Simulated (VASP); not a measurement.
A convergence study with VASP on KCl (rock salt): a few settings are varied, all else stays as given below, so the limit is that of these other settings. The cell's lengths are 1 % over those of the tabulated start and one atom is moved, so it is off equilibrium.

```xyz
2
Lattice="0.0000 3.1764 3.1764 3.1764 0.0000 3.1764 3.1764 3.1764 0.0000" Properties=species:S:1:pos:R:3 pbc="T T T"
K      0.0000     0.0000     0.0000
Cl     3.2371     3.1764     3.1764
```

Method: PBE GGA, VASP's PBE PAW potentials (set 64) (plane waves; VASP). The last row used: ADDGRID = .TRUE., 500 eV cut-off, 8×8×8 Γ-centred mesh, Gaussian smearing of 0.050 eV, potentials K_sv Cl.

Gaps are read on the run's mesh, which can miss a band edge.

```csv
setting,E (eV/atom),pressure (GPa),gap on the mesh (eV),plane waves
"ADDGRID = unset, ENCUT = 200, PREC = Low",-3.4069,-5.79,5.082,428
"ADDGRID = unset, ENCUT = 200, PREC = Normal",-3.4068,-5.79,5.081,428
"ADDGRID = .TRUE., ENCUT = 200, PREC = Normal",…,…,5.081,428
"ADDGRID = .TRUE., ENCUT = 200, PREC = Accurate",-3.4028,-5.82,5.085,428
"ADDGRID = unset, ENCUT = 300, PREC = Low",-3.4034,0.00,5.091,775
"ADDGRID = unset, ENCUT = 300, PREC = Normal",-3.4032,-0.01,5.091,775
"ADDGRID = .TRUE., ENCUT = 300, PREC = Normal",-3.4032,-0.01,5.091,775
"ADDGRID = .TRUE., ENCUT = 300, PREC = Accurate",-3.4032,-0.01,5.091,775
"ADDGRID = unset, ENCUT = 400, PREC = Low",-3.4040,0.28,5.091,1211
"ADDGRID = unset, ENCUT = 400, PREC = Normal",-3.4038,0.28,5.090,1211
"ADDGRID = .TRUE., ENCUT = 400, PREC = Normal",-3.4038,0.27,5.090,1211
"ADDGRID = .TRUE., ENCUT = 400, PREC = Accurate",-3.4038,0.27,5.090,1211
"ADDGRID = unset, ENCUT = 500, PREC = Low",-3.4038,0.26,5.091,1660
"ADDGRID = unset, ENCUT = 500, PREC = Normal",-3.4039,0.26,5.091,1660
"ADDGRID = .TRUE., ENCUT = 500, PREC = Normal",-3.4038,0.26,5.091,1660
"ADDGRID = .TRUE., ENCUT = 500, PREC = Accurate",-3.4038,0.26,5.091,1660
```

**Question.** Complete the blanks.

**Answer.** 
- ADDGRID = .TRUE., ENCUT = 200, PREC = Normal, E (eV/atom): -3.4067
- ADDGRID = .TRUE., ENCUT = 200, PREC = Normal, pressure (GPa): -5.80

Left out are rungs that failed or repeat a setting and relaxations that didn't move; long series are thinned to 24 rows.

The compound is KCl in the rock salt structure. The cell was not relaxed at this level, it is distorted from the ideal structure.
